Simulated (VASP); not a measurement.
# BiB: what each functional gives, and what it costs, part 5 of 8

How does the gap of BiB depend on the functional? The cell is invented: it takes the structure of COD entry 9008835, BP (space group 216 there), with some of its atoms replaced by other elements, volume scaled by an estimate. It may not be a known or stable phase. LASPH is on for some levels and off for others; the table marks which.

VASP 6.6.1, plane waves and PAW; the level of theory is named at each step.

Still holding for the runs below: Spin-orbit coupling is off here; with elements this heavy it splits and shifts levels by tenths of an eV or more.

So far, least gap on mesh and path (eV): step 4 (bands, level PBE, k 4×4×4) 0.147; step 6 (bands, level PBEsol, k 4×4×4) 0.168; step 7 (bands, level r2SCAN, k 4×4×4) 0.261; step 8 (bands, level TB-mBJ, k 4×4×4) 0.393; step 10 (bands, level HSE06, k 4×4×4) 0.848. The relaxed cell has a = 5.523 Å (conventional setting).

**11. Bands with RPBE, k 4×4×4**

This step: RPBE; plane waves and PAW (Bi_d, B); invented cell (VASP 6.6.1).

RPBE by itself binds more weakly than PBE and expands cells.

INCAR

```
SYSTEM = BiB
PREC = Accurate
ENCUT = 420
EDIFF = 1E-06
NELM = 100
ISMEAR = 0
SIGMA = 0.02
LREAL = .FALSE.
ALGO = Normal
GGA = RP
NBANDS = 21
LORBIT = 11
LWAVE = .FALSE.
LCHARG = .FALSE.
KPAR = 4
```

POSCAR

```
BiB
1.0
    0.0000000000      2.7613761270      2.7613761270
    2.7613761270      0.0000000000      2.7613761270
    2.7613761270      2.7613761270      0.0000000000
Bi B
1 1
Direct
    0.2500000000      0.2500000000      0.2500000000
    0.0000000000      0.0000000000      0.0000000000
```

KPOINTS

```
Automatic mesh
0
Gamma
4 4 4
0 0 0
```

KPOINTS_OPT

```
Line mode
16
Line-mode
Reciprocal
  0.00000000   0.00000000   0.00000000 GAMMA
  0.50000000   0.00000000   0.50000000 X

  0.50000000   0.00000000   0.50000000 X
  0.50000000   0.25000000   0.75000000 W

  0.50000000   0.25000000   0.75000000 W
  0.37500000   0.37500000   0.75000000 K

  0.37500000   0.37500000   0.75000000 K
  0.00000000   0.00000000   0.00000000 GAMMA

  0.00000000   0.00000000   0.00000000 GAMMA
  0.50000000   0.50000000   0.50000000 L

  0.50000000   0.50000000   0.50000000 L
  0.62500000   0.25000000   0.62500000 U

  0.62500000   0.25000000   0.62500000 U
  0.50000000   0.25000000   0.75000000 W

  0.50000000   0.25000000   0.75000000 W
  0.50000000   0.50000000   0.50000000 L

  0.50000000   0.50000000   0.50000000 L
  0.37500000   0.37500000   0.75000000 K

  0.62500000   0.25000000   0.62500000 U
  0.50000000   0.00000000   0.50000000 X
```

PAW data sets: Bi_d and B (PBE family, release 64).

On the command line:

```console
$ mpirun -np 4 vasp_std
```

Numbers of over 12 decimals in the logs are rounded to 6 here.

The program printed:

```text
[... set-up lines as in an earlier step ...]
 entering main loop
       N       E                     dE             d eps       ncg     rms          rms(c)
DAV:   1     0.143266996225E+03    0.14327E+03   -0.81631E+03   344   0.868E+02
DAV:   2     0.210552759623E+01   -0.14116E+03   -0.13415E+03   362   0.269E+02
DAV:   3    -0.856724077481E+01   -0.10673E+02   -0.10601E+02   389   0.734E+01
DAV:   4    -0.880463090758E+01   -0.23739E+00   -0.23724E+00   409   0.116E+01
[...]
DAV:  12    -0.812851103847E+01   -0.54090E-05   -0.11359E-05   419   0.190E-02    0.419E-03
DAV:  13    -0.812851339459E+01   -0.23561E-05   -0.35509E-06   401   0.890E-03    0.775E-04
DAV:  14    -0.812851337023E+01    0.24354E-07   -0.13692E-07   347   0.229E-03
   1 F= -.81285134E+01 E0= -.81285134E+01  d E =-.962197E-08
 Start KPOINTS_OPT (optional k-point list driver)
k-point batch [1-8\160]
       N       E                     dE             ncg
DAV:   1     0.159870652714E+03   -0.69434E+03      336
DAV:   2    -0.101468345807E+04   -0.11746E+04      351
DAV:   3    -0.110945516144E+04   -0.94772E+02      366
DAV:   4    -0.111178239114E+04   -0.23272E+01      399
DAV:   5    -0.111186257042E+04   -0.80179E-01      459
DAV:   6    -0.111186601914E+04   -0.34487E-02      463
DAV:   7    -0.111186604392E+04   -0.24779E-04      462
DAV:   8    -0.111186604421E+04   -0.29749E-06      316
[...]
k-point batch [153-160\160]
       N       E                     dE             ncg
DAV:   1     0.207978513599E+02   -0.45884E+04      341
DAV:   2    -0.115012738069E+04   -0.11709E+04      341
DAV:   3    -0.124056461992E+04   -0.90437E+02      423
DAV:   4    -0.124261714598E+04   -0.20525E+01      448
DAV:   5    -0.124267374055E+04   -0.56595E-01      425
DAV:   6    -0.124267794017E+04   -0.41996E-02      512
DAV:   7    -0.124267796030E+04   -0.20130E-04      428
DAV:   8    -0.124267796060E+04   -0.29620E-06      400
```

The job ended after 9.8 s (4 MPI ranks of AMD EPYC 9R45, shared host; peak memory 0.51 GiB; 37 s of CPU time).

From OUTCAR (step 11):

```text
  Total        0.3909410      0.3909410      0.3909410      0.0000000      0.0000000      0.0000000
  in kB       14.8735644     14.8735644     14.8735644      0.0000000      0.0000000      0.0000000
  external PRESSURE =      14.8735644 kB  Pullay stress =       0.0000000 kB

  FREE ENERGIE OF THE ION-ELECTRON SYSTEM (eV)
  ---------------------------------------------------
  free  energy   TOTEN  =        -8.1285133702 eV

  energy  without entropy=       -8.1285133606  energy(sigma->0) =       -8.12851337

[... 3 parts as in an earlier step ...]

[... 1 further part left out ...]
[key lines of the parts left out:]
E-fermi :   7.1464
```

The electronic bands at the labelled points (eV, zero at the valence-band top; v1 is the highest filled band, c1 the lowest empty one):

```
          point     v3     v2     v1    c1    c2    c3    c4
              Γ   0.00   0.00   0.00  0.13  2.77  2.77  2.77
0.47 of the way  -4.19  -2.06  -2.06  1.21  2.53  5.52  5.52
              X  -7.78  -3.40  -3.40  0.92  1.04  8.44  8.57
0.53 of the way  -7.62  -4.01  -3.79  2.11  2.17  6.96  7.30
              W  -7.48  -4.44  -4.05  3.28  3.94  4.97  6.16
0.47 of the way  -7.48  -4.61  -3.54  2.36  3.69  5.81  6.73
              K  -7.50  -4.73  -2.91  1.35  3.64  7.00  7.27
0.47 of the way  -5.36  -3.34  -1.11  1.87  4.15  4.38  4.59
              Γ   0.00   0.00   0.00  0.13  2.77  2.77  2.77
0.47 of the way  -4.36  -0.89  -0.89  0.75  3.79  3.79  4.58
              L  -7.60  -1.58  -1.58  0.36  4.14  4.14  6.12
0.47 of the way  -7.42  -3.54  -2.10  1.65  3.81  5.13  6.44
              U  -7.50  -4.73  -2.91  1.35  3.64  7.00  7.27
0.47 of the way  -7.48  -4.63  -3.42  2.16  3.68  5.99  6.85
              W  -7.48  -4.44  -4.05  3.28  3.94  4.97  6.16
0.47 of the way  -7.35  -4.09  -2.63  2.32  3.61  5.24  6.97
              L  -7.60  -1.58  -1.58  0.36  4.14  4.14  6.12
0.47 of the way  -7.42  -3.54  -2.10  1.65  3.81  5.13  6.44
              K  -7.50  -4.73  -2.91  1.35  3.64  7.00  7.27
      jump to U  -7.50  -4.73  -2.91  1.35  3.64  7.00  7.27
0.53 of the way  -7.71  -3.92  -3.29  1.06  1.82  7.88  8.12
              X  -7.78  -3.40  -3.40  0.92  1.04  8.44  8.57
```

Of the projections kept (Bi, B), the largest for each band there; the rest of the weight can lie on other orbitals:

```
point       v3       v2       v1       c1       c2       c3       c4
    Γ   B 0.54   B 0.54   B 0.54   B 0.63  Bi 0.81  Bi 0.81  Bi 0.81
    X   B 0.60  Bi 0.60  Bi 0.60  Bi 0.59   B 0.51   B 0.89   B 0.54
    W   B 0.64  Bi 0.69  Bi 0.60   B 0.73   B 0.71  Bi 0.66  Bi 1.00
    K   B 0.61  Bi 0.66  Bi 0.59  Bi 0.52   B 0.67  Bi 0.52  Bi 0.64
    Γ   B 0.54   B 0.54   B 0.54   B 0.63  Bi 0.81  Bi 0.81  Bi 0.81
    L  Bi 0.52  Bi 0.55  Bi 0.55   B 0.55  Bi 0.70  Bi 0.70   B 0.76
```

The electronic bands as a text plot (rows in eV, shown from -7.8 to 6.1 only):

```
    5.8 |    +         +  ++           +++   +          +
    5.3 |   +        ++    ++               +    +  ++     +
    4.7 |                 ++++++      +    +      ++  ++  +
    4.1 |  +          +  +   +       +++++++ ++   ++   +++ +++
    3.5 | +          + ++     +++   ++      +  ++++ +++   +
    2.9 |+          +++         ++++             + ++         +
    2.4 | +++++     +  +                             +
    1.8 |  +   +   +    + ++++++            ++  +     +    ++  +
    1.2 | + +++ +++      +      +   +      +  ++       +  +  ++++
    0.6 |+     ++                + + ++++++             ++
    0.0 |*                      **+*
   -0.5 |**                   ****  **
   -1.1 |  *                 *     *  **
   -1.7 | * *              **  *        ****           ****
   -2.3 |  * *            *   * *   *      ***       *** * **
   -2.8 |     **        **                    **    * *   *  **
   -3.4 |   *   ****   *     * *     *      *   *  *           **
   -4.0 |          ****     * *                  **  *     *   *
   -4.6 |    *       *******                 ********       ***
   -5.2 |     *              *        *
   -5.7 |
   -6.3 |      *            *          *
   -6.9 |                  *            *
   -7.5 |       ***********              ************************
         Γ       X    W  K        Γ      L     U  W     L   K|U X
```

The gap is 0.13 eV, direct at Γ. Against PBE that is -0.01 eV; the cost is about the same.

**12. Bands with PBE0, k 4×4×4**

This step: PBE0; plane waves and PAW (Bi_d, B); invented cell (VASP 6.6.1).

PBE0 keeps a quarter of exact exchange at all ranges; it tends to overshoot small gaps.

Edit INCAR of step 11 so:

```diff
@@ -9,4 +9,9 @@
 ALGO = Normal
-GGA = RP
-NBANDS = 21
+LHFCALC = .TRUE.
+AEXX = 0.25
+GGA = PE
+LASPH = .TRUE.
+NBANDS = 15
+PRECFOCK = Fast
+HFRCUT = -1
 LORBIT = 11
```

POSCAR is that of step 11.

KPOINTS is that of step 11.

Edit KPOINTS_OPT of step 11 so:

```diff
@@ -1,3 +1,3 @@
 Line mode
-16
+6
 Line-mode
```

On the command line:

```console
$ mpirun -np 4 vasp_std
```

The program printed:

```text
[banner, memory and clock lines left out]
running    4 mpi-ranks, on    1 nodes
[...]
LDA part: xc-table for (Slater+PW92), standard interpolation
 found WAVECAR, reading the header
 POSCAR, INCAR and KPOINTS ok, starting setup
[...]
HFRCUT set to (new)   8.633085
 reading WAVECAR
 the WAVECAR file was read successfully
 initial charge from wavefunction
 entering main loop
       N       E                     dE             d eps       ncg     rms          rms(c)
DAV:   1    -0.111212916445E+02   -0.11121E+02   -0.44224E-01   301   0.652E+00    0.409E-01
DAV:   2    -0.111261642903E+02   -0.48726E-02   -0.18975E-02   262   0.814E-01    0.254E-01
DAV:   3    -0.111260999860E+02    0.64304E-04   -0.34669E-03   296   0.309E-01    0.142E-01
DAV:   4    -0.111263223445E+02   -0.22236E-03   -0.51097E-04   282   0.150E-01    0.899E-02
[...]
DAV:   9    -0.111263501089E+02   -0.19300E-05   -0.46798E-07   169   0.519E-03    0.724E-03
DAV:  10    -0.111263512450E+02   -0.11360E-05   -0.26106E-07   162   0.392E-03    0.445E-03
DAV:  11    -0.111263519126E+02   -0.66766E-06   -0.13484E-07   141   0.299E-03
   1 F= -.11126352E+02 E0= -.11126352E+02  d E =-.397341E-20
 Start KPOINTS_OPT (optional k-point list driver)
k-point batch [1-8\60]
       N       E                     dE             ncg
DAV:   1    -0.176124817486E+03   -0.31290E+04      240
DAV:   2    -0.138761423013E+04   -0.12115E+04      247
DAV:   3    -0.148013814702E+04   -0.92524E+02      310
DAV:   4    -0.148332091512E+04   -0.31828E+01      310
DAV:   5    -0.148339920254E+04   -0.78287E-01      346
DAV:   6    -0.148340327172E+04   -0.40692E-02      387
DAV:   7    -0.148340331720E+04   -0.45482E-04      332
DAV:   8    -0.148340331761E+04   -0.40137E-06      267
[...]
k-point batch [57-60\60]
       N       E                     dE             ncg
DAV:   1     0.221854585159E+04   -0.25951E+04      120
DAV:   2     0.162870904693E+04   -0.58984E+03      127
DAV:   3     0.158983080229E+04   -0.38878E+02      155
DAV:   4     0.158885906267E+04   -0.97174E+00      163
DAV:   5     0.158883033434E+04   -0.28728E-01      184
DAV:   6     0.158882901376E+04   -0.13206E-02      200
DAV:   7     0.158882899879E+04   -0.14967E-04      176
DAV:   8     0.158882899866E+04   -0.13622E-06      144
```

It took 1.9 min on 4 MPI ranks; peak memory 0.55 GiB; 7.3 min of CPU time.

From OUTCAR (step 12):

```text
 POSITION                                       TOTAL-FORCE (eV/Angst)
 -----------------------------------------------------------------------------------
      1.38069      1.38069      1.38069         0.000000      0.000000     -0.000000
      0.00000      0.00000      0.00000        -0.000000     -0.000000      0.000000
 -----------------------------------------------------------------------------------
    total drift:                                0.000012      0.000025      0.000009

  FREE ENERGIE OF THE ION-ELECTRON SYSTEM (eV)
  ---------------------------------------------------
  free  energy   TOTEN  =       -11.1263519126 eV

  energy  without entropy=      -11.1263519126  energy(sigma->0) =      -11.12635191

[... 2 parts as in an earlier step ...]

[... 1 further part left out ...]
[key lines of the parts left out:]
E-fermi :   6.4468
```

The k-mesh is coarse for unscreened exact exchange, which converges slowly with it.

The electronic bands at the labelled points (eV, zero at the valence-band top; v1 is the highest filled band, c1 the lowest empty one):

```
          point     v3     v2     v1    c1    c2     c3     c4
              Γ   0.00   0.00   0.00  1.52  4.10   4.10   4.10
0.40 of the way  -3.79  -1.90  -1.90  2.58  3.92   6.53   6.53
              X  -8.77  -3.79  -3.79  2.04  2.21  10.17  10.53
0.40 of the way  -8.67  -4.21  -4.06  2.84  2.93   9.37   9.39
              W  -8.43  -4.91  -4.49  4.87  5.32   6.52   7.43
0.40 of the way  -8.43  -5.09  -4.03  3.90  5.20   7.24   8.01
              K  -8.44  -5.27  -3.25  2.54  5.15   8.79   8.88
0.40 of the way  -6.52  -4.14  -1.51  3.32  5.97   6.00   6.22
              Γ   0.00   0.00   0.00  1.52  4.10   4.10   4.10
0.40 of the way  -4.02  -0.79  -0.79  2.14  5.02   5.02   5.65
              L  -8.52  -1.76  -1.76  1.60  5.57   5.57   7.63
0.40 of the way  -8.36  -3.49  -2.20  2.83  5.13   6.39   8.13
              U  -8.44  -5.27  -3.25  2.54  5.15   8.79   8.88
0.40 of the way  -8.43  -5.18  -3.66  3.22  5.18   7.82   8.43
              W  -8.43  -4.91  -4.49  4.87  5.32   6.52   7.43
0.40 of the way  -8.23  -4.80  -3.14  3.92  5.00   6.81   9.02
              L  -8.52  -1.76  -1.76  1.60  5.57   5.57   7.63
0.60 of the way  -8.25  -4.56  -2.60  2.96  5.55   7.24   7.98
              K  -8.44  -5.27  -3.25  2.54  5.15   8.79   8.88
      jump to U  -8.44  -5.27  -3.25  2.54  5.15   8.79   8.88
0.60 of the way  -8.72  -4.22  -3.70  2.19  2.82   9.73  10.14
              X  -8.77  -3.79  -3.79  2.04  2.21  10.17  10.53
```

Of the projections kept (Bi, B), the largest for each band there; the rest of the weight can lie on other orbitals:

```
point       v3       v2       v1       c1       c2       c3       c4
    Γ  Bi 0.50  Bi 0.50  Bi 0.50   B 0.60  Bi 0.79  Bi 0.79  Bi 0.79
    X   B 0.60  Bi 0.61  Bi 0.61  Bi 0.59  Bi 0.54   B 0.90   B 0.55
    W   B 0.63  Bi 0.69  Bi 0.61   B 0.70   B 0.70  Bi 0.66  Bi 0.99
    K   B 0.60  Bi 0.67  Bi 0.61  Bi 0.55   B 0.65  Bi 0.52  Bi 0.59
    Γ  Bi 0.50  Bi 0.50  Bi 0.50   B 0.60  Bi 0.79  Bi 0.79  Bi 0.79
    L  Bi 0.53  Bi 0.57  Bi 0.57   B 0.53  Bi 0.71  Bi 0.71   B 0.74
```

The electronic bands as a text plot (rows in eV, shown from -8.0 to 4.1 only):

```
    3.8 |++++       +  +         ++                 +
    3.3 |    ++             ++                  +    ++
    2.8 | ++   ++  +    + ++  ++            +++           +++  +
    2.3 |   +    ++      +      +  +++     +   +       + +   ++++
    1.8 |    +++++                    +++++             +
    1.3 |+                       ++
    0.8 |
    0.3 |
   -0.2 |*                      *****
   -0.7 | **                  ***    *
   -1.2 |                             **
   -1.7 | ***               **     **   ****           ***
   -2.2 |                       *          **        **  **
   -2.7 |    **           **  **             *         *   *
   -3.2 |               **                    **    *       ***
   -3.7 |   *  ****                         *   *  * **   *    **
   -4.2 |          *****    **       *           *             *
   -4.7 |           ***       **             *   ** *      *
   -5.2 |              *****                  ***  *        ***
   -5.7 |    **
   -6.2 |                             **
   -6.7 |                   **
   -7.2 |
   -7.7 |      **         **            *
         Γ       X    W  K        Γ      L     U  W     L   K|U X
```

The gap is 1.52 eV, direct at Γ. Against PBE that is +1.37 eV; this run took 12 times the core time, on fewer points of the path.

(Part 5 of 8 ends here.)

[Lines on the potential files, build, host, timing and source positions are cut from VASP's logs without a mark.]

[Logs are printed without paths, hosts, clocks, repeated set-up lines and the standing remarks that a program may print on its own settings, such as how far it seeks lower states.]

[Hosts, paths, dates, database ids (printed as entryN), source tags and the programs' standing remarks are cut or masked in the printed files.]

[A measured line is paired with the nearest computed mode of its activity, which favours agreement.]

[In band tables of VASP the shares of atoms and orbitals are scaled to a sum of 1 inside the atoms' spheres.]
